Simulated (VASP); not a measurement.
# SiTe2 (R-3m) in VASP: further runs

SiTe2 is run at these levels: PBE, r2SCAN; tasks: single point.

All numbers are computed with VASP 6.6.1; they aren't measurements. Logs are shortened: lines on timing, memory, paths and dates and some standing lists are left out, and cuts for length are marked.

## 1. The cell of the first run

Symmetry: R-3m, No. 166, trigonal system. The conventional cell has a = 3.775 Å, b = 3.775 Å, c = 20.638 Å, α = 90.00°, β = 90.00°, γ = 120.00°. Si (site symmetry -3m) has 6 Te at 2.71 Å within 3.6 Å. Within 3.6 Å of Te (site symmetry 3m) lie 3 Si at 2.71 Å.

## 2. Single point, PBE

INCAR reads:

```
SYSTEM = SiTe2
PREC = Accurate ; ENCUT = 500
EDIFF = 1E-6 ; ISMEAR = 1
SIGMA = 0.5 ; LREAL = .False.
LASPH = .True. ; NELM = 120
ALGO = Normal ; ISIF = 2
LWAVE = .False. ; LCHARG = .True.
GGA = PE ; LELF = .True.
LVHAR = .True. ; NBANDS = 15
GGA_COMPAT = .False.
```

KPOINTS reads:

```
regular mesh
0
Gamma
  6 6 6
  0 0 0
```

POSCAR reads:

```
SiTe2
1.0
    1.8876949122      1.0898611658      6.8791868388
   -1.8876949122      1.0898611658      6.8791868388
    0.0000000000     -2.1797223313      6.8791868388
Si Te
1 2
Direct
    0.0000000000      0.0000000000      0.0000000000
    0.2551965242      0.2551965242      0.2551965242
    0.7448034758      0.7448034758      0.7448034758
```

Potentials or basis: VASP PAW PBE potentials, release 64 (Si, Te).

Command:

```
$ cat potpaw_PBE.64/Si/POTCAR potpaw_PBE.64/Te/POTCAR > POTCAR
$ mpirun -np 1 vasp_std > vasp.out
```

OUTCAR:

```text
SYSTEM = SiTe2
   PREC = Accurate
   ENCUT = 500
   EDIFF = 1E-6
   ISMEAR = 1
   LREAL = .False.
   LASPH = .True.
   NELM = 120
   ISIF = 2
   GGA = PE

 ion  position               nearest neighbor table
   1  0.000  0.000  0.000-   3 2.71   2 2.71   3 2.71   3 2.71   2 2.71   2 2.71
   2  0.255  0.255  0.255-   1 2.71   1 2.71   1 2.71
   3  0.745  0.745  0.745-   1 2.71   1 2.71   1 2.71

  LATTYP: Found a trigonal (rhomboedric) cell.
 ALAT       =     7.2162594885
 COS(alpha) =     0.8631422729

  Lattice vectors:

 A1 = (   1.8876949122,   1.0898611658,   6.8791868388)
 A2 = (  -1.8876949122,   1.0898611658,   6.8791868388)
 A3 = (   0.0000000000,  -2.1797223313,   6.8791868388)

Analysis of symmetry for initial positions (statically):
=====================================================================
 Subroutine PRICEL returns:
 Original cell was already a primitive cell.

 Routine SETGRP: Setting up the symmetry group for a
 trigonal (rhombohedral) supercell.

 Subroutine GETGRP returns: Found 12 space group operations
 (whereof 12 operations were pure point group operations)
 out of a pool of 12 trial point group operations.

The static configuration has the point symmetry D_3d.

Analysis of symmetry for dynamics (positions and initial velocities):
=====================================================================
 Subroutine PRICEL returns:
 Original cell was already a primitive cell.

 Routine SETGRP: Setting up the symmetry group for a
 trigonal (rhombohedral) supercell.

 Subroutine GETGRP returns: Found 12 space group operations
 (whereof 12 operations were pure point group operations)
 out of a pool of 12 trial point group operations.

The dynamic configuration has the point symmetry D_3d.

 Subroutine INISYM returns: Found 12 space group operations
 (whereof 12 operations are pure point group operations),
 and found     1 'primitive' translations

----------------------------------------------------------------------------------------

                                     Primitive cell

  volume of cell :      84.9164

  direct lattice vectors                    reciprocal lattice vectors
     1.887694912  1.089861166  6.879186839     0.264873310  0.152924677  0.048455339
    -1.887694912  1.089861166  6.879186839    -0.264873310  0.152924677  0.048455339
     0.000000000 -2.179722331  6.879186839     0.000000000 -0.305849354  0.048455339

  length of vectors
     7.216259489  7.216259489  7.216259488     0.309663926  0.309663926  0.309663926

  position of ions in fractional coordinates (direct lattice)
     0.000000000  0.000000000  0.000000000
     0.255196524  0.255196524  0.255196524
     0.744803476  0.744803476  0.744803476

  ion indices of the primitive-cell ions
   primitive index   ion index
                 1           1
                 2           2
                 3           3

----------------------------------------------------------------------------------------

 KPOINTS: regular mesh

Automatic generation of k-mesh.
 Grid dimensions read from file:
 generate k-points for:    6    6    6

 Generating k-lattice:

  Cartesian coordinates                     Fractional coordinates (reciprocal lattice)
     0.044145552  0.025487446  0.008075890     0.166666667  0.000000000  0.000000000
    -0.044145552  0.025487446  0.008075890     0.000000000  0.166666667  0.000000000
     0.000000000 -0.050974892  0.008075890     0.000000000  0.000000000  0.166666667

  Length of vectors
     0.051610654  0.051610654  0.051610654

  Shift w.r.t. Gamma in fractional coordinates (k-lattice)
     0.000000000  0.000000000  0.000000000

 Subroutine IBZKPT returns following result:
 ===========================================

 Found     32 irreducible k-points:

 Following reciprocal coordinates:
            Coordinates               Weight
  0.000000  0.000000  0.000000      1.000000
  0.166667  0.000000  0.000000      6.000000
  0.333333  0.000000 -0.000000      6.000000
  0.500000  0.000000  0.000000      3.000000
  0.166667  0.166667 -0.000000      6.000000
  0.333333  0.166667  0.000000     12.000000
[... 16 lines left out ...]
  0.500000  0.500000  0.166667      6.000000
 -0.333333  0.500000  0.166667     12.000000
 [... further k-points ...]
   k-points           NKPTS =     32   k-points in BZ     NKDIM =     32   number of bands    NBANDS=     15
   number of dos      NEDOS =    301   number of ions     NIONS =      3
   total plane-waves  NPLWV = 157464
   dimension x,y,z NGX =    54 NGY =   54 NGZ =   54
   dimension x,y,z NGXF=   108 NGYF=  108 NGZF=  108
   ions per type =               1   2
   NGX,Y,Z   is equivalent  to a cutoff of  12.44, 12.44, 12.44 a.u.
   NGXF,Y,Z  is equivalent  to a cutoff of  24.88, 24.88, 24.88 a.u.
 SYSTEM =  SiTe2
   PREC   = accura    normal or accurate (medium, high low for compatibility)
   ISTART =      0    job   : 0-new  1-cont  2-samecut
   ICHARG =      2    charge: 1-file 2-atom 10-const
   ISPIN  =      1    spin polarized calculation?
   LNONCOLLINEAR =      F non collinear calculations
   LSORBIT =      F    spin-orbit coupling
   LASPH  =      T    aspherical Exc in radial PAW
   ENCUT  =  500.0 eV  36.75 Ry    6.06 a.u.  13.16 13.16 13.16*2*pi/ulx,y,z
   NELM   =    120;   NELMIN=  2; NELMDL= -5     # of ELM steps
   EDIFF  = 0.1E-05   stopping-criterion for ELM
   LREAL  =      F    real-space projection
   EDIFFG = 0.1E-04   stopping-criterion for IOM
   NSW    =      0    number of steps for IOM
   IBRION =     -1    ionic relax: 0-MD 1-quasi-New 2-CG
   NFREE  =      0    steps in history (QN), initial steepest desc. (CG)
   ISIF   =      2    stress and relaxation
   ISYM   =      2    0-nonsym 1-usesym 2-fastsym
   POTIM  = 0.5000    time-step for ionic-motion
   TEBEG  =    0.0;   TEEND  =   0.0 temperature during run
   PSTRESS=    0.0 pullay stress
   NELECT =      16.0000    total number of electrons
   NUPDOWN=      -1.0000    fix difference up-down
   EMIN   =  10.00;   EMAX   =-10.00  energy-range for DOS
   EFERMI =   0.00;   METHOD = LEGACY
   ISMEAR =     1;   SIGMA  =   0.50  broadening in eV -4-tet -1-fermi 0-gaus
   EFERMI_NEDOS =   21; number of points for ismear=-14 and -15
   IALGO  =     38    algorithm
   IMIX   =      4    mixing-type and parameters
     AMIX     =   0.40;   BMIX     =  1.00
     AMIX_MAG =   1.60;   BMIX_MAG =  1.00
  volume/ion in A,a.u.               =      28.31       191.01
  Fermi-wavevector in a.u.,A,eV,Ry     =   0.938536  1.773576 11.984695  0.880850
  Thomas-Fermi vector in A             =   2.065758
   LORBIT       =      0    0 simple, 1 ext, 2 COOP (PROOUT), +10 PAW based schemes
   GGA     = PE    functional components
   LHFCALC =     F    Hartree Fock is set to
   AEXX    =    0.0000 exact exchange contribution
   IVDW    =     0    specifies the selected vdW correction
   LEPSILON=     F    determine dielectric tensor
   LRPA    =     F    only Hartree local field effects (RPA)
 non-spin polarized calculation
 Methfessel and Paxton  Order N= 1 SIGMA  =   0.50
  energy-cutoff  :      500.00
  volume of cell :       84.92
 maximum number of plane-waves:      2176
 NGX is ok and might be reduce to    54
   NGX = 27   NGY = 27   NGZ = 27

 number of electron      16.0000000 magnetization

 Free energy of the ion-electron system (eV)
  ---------------------------------------------------
  ext. energy  EPLUGINS =         0.00000000
  ---------------------------------------------------
  free energy    TOTEN  =       -11.54069933 eV

  energy without entropy =      -11.53580705  energy(sigma->0) =      -11.53906857

 E-fermi :   6.0211     XC(G=0):  -9.2418

 val. band max:        6.0200660872   @ k =   0.5000   0.5000   0.5000
 cond. band min:       6.0428510414   @ k =   0.3333   0.3333  -0.0000
 fundamental gap:      0.0227849543
 Fermi energy:         6.0211317345

 k-point     1 :       0.0000    0.0000    0.0000
  band No.  band energies     occupation
      1      -7.5314      2.00000
      2      -5.5204      2.00000
      3      -0.5743      2.00000
      4       5.1132      2.02766
      5       5.4186      2.07079
      6       5.4186      2.07079
      7       5.9403      1.26980
      8       5.9403      1.26980
      9       7.0052     -0.01769
     10       9.2115     -0.00000
     11       9.2801     -0.00000
     12       9.2801     -0.00000
     13      11.0577     -0.00000
     14      12.5189     -0.00000
     15      12.5189     -0.00000

 k-point     2 :       0.1667    0.0000    0.0000
  band No.  band energies     occupation
      1      -7.1895      2.00000
      2      -5.2840      2.00000
      3      -0.4053      2.00000
      4       2.9793      2.00000
      5       4.2862      2.00001
      6       4.4652      2.00010
      7       5.1799      2.03864
      8       6.0872      0.77861
      9       7.7536     -0.00001
     10       9.2208     -0.00000
     11       9.7988     -0.00000
     12      10.4633     -0.00000
     13      11.2356     -0.00000
     14      12.1861     -0.00000
     15      13.3631     -0.00000

 k-point     3 :       0.3333    0.0000   -0.0000
  band No.  band energies     occupation
      1      -6.2243      2.00000
      2      -4.7779      2.00000
      3      -0.9046      2.00000
      4       1.2961      2.00000
      5       2.5399      2.00000
      6       3.5539      2.00000
      7       4.8265      2.00374
      8       5.5869      2.01111
      9       6.3053      0.18943
     10       9.1287     -0.00000
     11      10.3665     -0.00000
     12      10.6133     -0.00000
     13      11.2485     -0.00000
     14      13.1985     -0.00000
     15      14.2886     -0.00000
[... 343 lines left out ...]
 k-point    23 :       0.5000    0.5000    0.1667
  band No.  band energies     occupation
      1      -6.1579      2.00000
      2      -4.9074      2.00000
      3      -0.8665      2.00000
      4       1.2807      2.00000
      5       3.0169      2.00000
      6       3.4848      2.00000
      7       4.6745      2.00094
      8       5.8011      1.67097
      9       5.8769      1.46657
     10       9.3287     -0.00000
     11       9.7964     -0.00000
     12      10.1396     -0.00000
     13      10.6374     -0.00000
     14      13.9218     -0.00000
     15      14.3806     -0.00000

 k-point    24 :      -0.3333    0.5000    0.1667
  band No.  band energies     occupation
      1      -5.3478      2.00000
      2      -4.6466      2.00000
      3      -1.6893      2.00000
      4       0.8474      2.00000
      5       2.1658      2.00000
      6       2.9530      2.00000
      7       4.5560      2.00027
      8       4.8283      2.00380
      9       6.3636      0.09097
     10       8.8317     -0.00000
     11      10.0370     -0.00000
     12      10.8540     -0.00000
     13      11.2620     -0.00000
     14      13.3332     -0.00000
     15      14.3502     -0.00000

 [... further k-points ...]
[... 5 lines left out ...]
  --------------------------------------------------------------------------------------
  -------------------------------------------------------------------------------------
  Total        0.5905719      0.5905719      1.1168718      0.0000000      0.0000000      0.0000000
  in kB       11.1427404     11.1427404     21.0728157      0.0000000      0.0000000      0.0000000
  external PRESSURE =      14.4527655 kB  Pullay stress =       0.0000000 kB

 VOLUME and BASIS-vectors are now :
 -----------------------------------------------------------------------------
  energy-cutoff  :      500.00
  volume of cell :       84.92
      direct lattice vectors                 reciprocal lattice vectors
     1.887694912  1.089861166  6.879186839     0.264873310  0.152924677  0.048455339
    -1.887694912  1.089861166  6.879186839    -0.264873310  0.152924677  0.048455339
     0.000000000 -2.179722331  6.879186839     0.000000000 -0.305849354  0.048455339

 POSITION                                       TOTAL-FORCE (eV/Angst)
 -----------------------------------------------------------------------------------
      0.00000      0.00000      0.00000         0.000000      0.000000     -0.000000
      0.00000      0.00000      5.26663         0.000000     -0.000000     -0.162282
      0.00000      0.00000     15.37093         0.000000      0.000000      0.162282
 -----------------------------------------------------------------------------------
    total drift:                                0.000000      0.000000     -0.000000

  FREE ENERGIE OF THE ION-ELECTRON SYSTEM (eV)
  ---------------------------------------------------
  free  energy   TOTEN  =       -11.5406993302 eV

  energy  without entropy=      -11.5358070514  energy(sigma->0) =      -11.53906857
```

Wall time 2.1 min (1 thread of Intel Xeon Platinum 8259CL at 2.50GHz (Skylake/Cascade Lake), shared host); peak memory 0.38 GiB.

Results:

- Free energy: -11.5407 eV
- Pressure: 1.4 GPa
- Largest force: 0.162 eV/Å
- Band gap on the k mesh: zero (bands 8 and 9 overlap by 0.73 eV)

Forces on the atoms (eV/Å):
```
Si   0.000  0.000  0.000
Te   0.000  0.000 -0.162
Te   0.000  0.000  0.162
```

Caveat: spin-orbit coupling is left out, which moves the levels of the heavy elements.

## 3. Single point, PBE

INCAR reads:

```
ALGO     = Normal         # electronic algorithm
EDIFF    = 1E-6           # SCF threshold, eV
ENCUT    = 500            # plane-wave cutoff, eV
GGA      = PE             # functional
GGA_COMPAT= F            
ISIF     = 2              # what is computed and relaxed
ISMEAR   = 1              # smearing method
LASPH    = T              # aspherical terms in the spheres
LCHARG   = F              # write CHGCAR
LREAL    = F              # projectors in reciprocal space
LWAVE    = F              # write WAVECAR
NBANDS   = 15             # bands
NELM     = 120            # most SCF steps
PREC     = Accurate       # precision mode
SIGMA    = 0.5            # smearing width, eV
```

KPOINTS reads:

```
k-points
0
Gamma
  6 6 6
```

POSCAR is that of step 2.

Potentials or basis: VASP PAW PBE potentials, release 64 (Si, Te).

Command:

```
$ cat potpaw_PBE.64/Si/POTCAR potpaw_PBE.64/Te/POTCAR > POTCAR
$ mpirun -np 1 vasp_std > vasp.out
```

Wall time 1.9 min (1 thread of Intel Xeon Platinum 8259CL at 2.50GHz (Skylake/Cascade Lake), shared host); peak memory 0.38 GiB.

It converged, with:

| Item | Value |
| --- | --- |
| Free energy | -11.5407 eV |
| Pressure | 1.4 GPa |
| Largest force | 0.162 eV/Å |
| Band gap on the k mesh | zero (bands 8 and 9 overlap by 0.73 eV) |

Forces in eV/Å, atoms in the order of the input:
```
Si   0.000  0.000  0.000
Te   0.000  0.000 -0.162
Te   0.000  0.000  0.162
```

Stress tensor (GPa, compression positive):
```
1.11 0.00 0.00
0.00 1.11 0.00
0.00 0.00 2.11
```

Levels at points of the mesh, in eV from the Fermi level:
```
           k point  band 4  band 5  band 6  band 7  band 8  band 9  band 10  band 11  band 12  band 13
(0.00, 0.00, 0.00)   -0.91   -0.60   -0.60   -0.08   -0.08    0.98     3.19     3.26     3.26     5.04
(0.50, 0.00, 0.00)   -5.40   -3.11   -2.80   -2.06   -0.70   -0.23     2.48     4.35     4.75     5.52
(0.50, 0.50, 0.00)   -5.59   -2.95   -2.87   -1.09   -0.67   -0.46     3.12     3.26     3.57     4.13
(0.50, 0.50, 0.50)   -2.78   -0.66   -0.66    0.00    0.00    1.88     3.04     3.22     3.22     6.61
```

Caveat: spin-orbit coupling is left out, which moves the levels of the heavy elements.

## 4. Single point, r2SCAN

POSCAR is that of step 3.

INCAR.step1 reads:

```
SYSTEM = SiTe2
PREC = Accurate
ENCUT = 550
ISMEAR = -1
SIGMA = 0.02
LREAL = .FALSE.
LASPH = .TRUE.
NELM = 120
NBANDS = 15
GGA = PE
ALGO = Normal
EDIFF = 1E-5
LWAVE = .TRUE.
LCHARG = .FALSE.
GGA_COMPAT = .FALSE.
```

INCAR.step2 reads:

```
SYSTEM = SiTe2
PREC = Accurate
ENCUT = 550
EDIFF = 1E-6
ISMEAR = -1
SIGMA = 0.02
LREAL = .FALSE.
LASPH = .TRUE.
NELM = 120
ALGO = Normal
ISIF = 2
LWAVE = .FALSE.
LCHARG = .FALSE.
METAGGA = R2SCAN
LMIXTAU = .TRUE.
NBANDS = 15
ISTART = 1
GGA_COMPAT = .FALSE.
```

KPOINTS reads:

```
Automatic mesh
0
G
  6 6 6
  0 0 0
```

Command:

```
$ cat potpaw_PBE.64/Si/POTCAR potpaw_PBE.64/Te/POTCAR > POTCAR
$ cp INCAR.step1 INCAR
$ mpirun -np 1 vasp_std > vasp.out
$ cp INCAR.step2 INCAR
$ mpirun -np 1 vasp_std > vasp.out
```

Run time: 8.9 min. Hardware: 1 thread of Intel Xeon Platinum 8259CL at 2.50GHz (Skylake/Cascade Lake), shared host; peak memory 0.48 GiB.

Results (log left out):

| Item | Value |
| --- | --- |
| Free energy | -59.4312 eV |
| Pressure | 0.8 GPa |
| Largest force | 0.041 eV/Å |
| Band gap on the k mesh | zero (bands 8 and 9 overlap by 0.75 eV) |

Forces on the atoms (eV/Å):
```
Si   0.000  0.000  0.000
Te   0.000  0.000  0.041
Te   0.000  0.000 -0.041
```

Stress tensor (GPa, compression positive):
```
0.95 0.00 0.00
0.00 0.95 0.00
0.00 0.00 0.56
```

Levels at points of the mesh, in eV from the Fermi level:
```csv
k point,band 6,band 7,band 8,band 9,band 10,band 11
"(0.00, 0.00, 0.00)",-0.73,-0.17,-0.17,1.32,3.40,3.40
"(0.50, 0.00, 0.00)",-3.02,-2.18,-0.81,-0.14,2.70,4.69
"(0.50, 0.50, 0.00)",-3.10,-1.08,-0.72,-0.57,3.43,3.48
"(0.50, 0.50, 0.50)",-0.79,-0.08,-0.08,2.19,3.36,3.36
```

Caveat: the PAW data sets were made with another functional, which shifts forces and pressure a little; spin-orbit coupling is left out, which moves the levels of the heavy elements.

## 5. Single point, PBE, collinear spin, zero start

INCAR reads:

```
PREC = Accurate
ENCUT = 500
EDIFF = 1E-6
ISMEAR = -1
SIGMA = 0.02
LREAL = F
LASPH = T
NELM = 200
ALGO = Normal
ISIF = 2
LWAVE = F
LCHARG = T
ISPIN = 2
MAGMOM = 0 0 0
LORBIT = 11
GGA = PE
LELF = T
LVHAR = T
NBANDS = 19
GGA_COMPAT = F
```

KPOINTS reads:

```
regular mesh
0
Gamma
  6 6 6
```

POSCAR is that of step 4.

Command:

```
$ cat potpaw_PBE.64/Si/POTCAR potpaw_PBE.64/Te/POTCAR > POTCAR
$ mpirun -np 1 vasp_std > vasp.out
```

Run time: 5.1 min. Hardware: 1 thread of Intel Xeon Platinum 8259CL at 2.50GHz (Skylake/Cascade Lake), shared host; peak memory 0.52 GiB.

The run converged. Its results:

```yaml
Free_energy: -11.5391 eV
Pressure: 1.4 GPa
Largest_force: 0.171 eV/Å
Band_gap_on_the_k_mesh: zero (filled and empty bands overlap)
Net_moment: 0.00 μB per cell
Valence_electrons_inside_the_program's_atomic_spheres: Si 1.50; Te 3.37
```

Forces on the atoms (eV/Å):
```
Si   0.000  0.000  0.000
Te   0.000  0.000 -0.171
Te   0.000  0.000  0.171
```

Stress tensor (GPa, compression positive):
```
1.10 0.00 0.00
0.00 1.10 0.00
0.00 0.00 2.07
```

Levels at points of the mesh, in eV from the Fermi level:
Spin up:
```
           k point  band 4  band 5  band 6  band 7  band 8  band 9  band 10  band 11  band 12  band 13
(0.00, 0.00, 0.00)   -0.95   -0.64   -0.64   -0.12   -0.12    0.95     3.15     3.22     3.22     5.00
(0.50, 0.00, 0.00)   -5.44   -3.15   -2.83   -2.10   -0.74   -0.27     2.45     4.31     4.72     5.49
(0.50, 0.50, 0.00)   -5.62   -2.99   -2.91   -1.13   -0.71   -0.50     3.08     3.23     3.54     4.10
(0.50, 0.50, 0.50)   -2.82   -0.70   -0.70   -0.04   -0.04    1.84     3.00     3.19     3.19     6.58
```
Spin down:
```
           k point  band 4  band 5  band 6  band 7  band 8  band 9  band 10  band 11  band 12  band 13
(0.00, 0.00, 0.00)   -0.95   -0.64   -0.64   -0.12   -0.12    0.95     3.15     3.22     3.22     5.00
(0.50, 0.00, 0.00)   -5.44   -3.15   -2.83   -2.10   -0.74   -0.27     2.45     4.31     4.72     5.49
(0.50, 0.50, 0.00)   -5.62   -2.99   -2.91   -1.13   -0.71   -0.50     3.08     3.23     3.54     4.10
(0.50, 0.50, 0.50)   -2.82   -0.70   -0.70   -0.04   -0.04    1.84     3.00     3.19     3.19     6.58
```

Caveat: spin-orbit coupling is left out, which moves the levels of the heavy elements.

## 6. Overview

| level | spin | cutoff (eV) | smearing | gap on the mesh (eV) | pressure (GPa) | largest force (eV/Å) |
| --- | --- | --- | --- | --- | --- | --- |
| PBE | off | 500 | methfessel-paxton 0.5 eV | none | 1.4 | 0.16 |
| r2SCAN | off | 550 | fermi-dirac 0.02 eV | none | 0.8 | 0.04 |
| PBE | collinear, zero start | 500 | fermi-dirac 0.02 eV | none | 1.4 | 0.17 |

Alike in all rows: task single point; potentials or basis VASP PAW PBE potentials, release 64 (Si, Te); cell as given; k mesh 6 × 6 × 6.

The pressure there spans 0.8 GPa (r2SCAN) to 1.4 GPa (PBE); a positive pressure means that this level wants a larger cell, a negative one a smaller.

Caveats: spin-orbit coupling is left out, which moves the levels of the heavy elements; the PAW data sets were made with another functional, which shifts forces and pressure a little (at least some runs).

Absolute energies hang on the potentials; compare differences alone.

The gap in the log of VASP goes by the Fermi energy; the results here count the filled bands.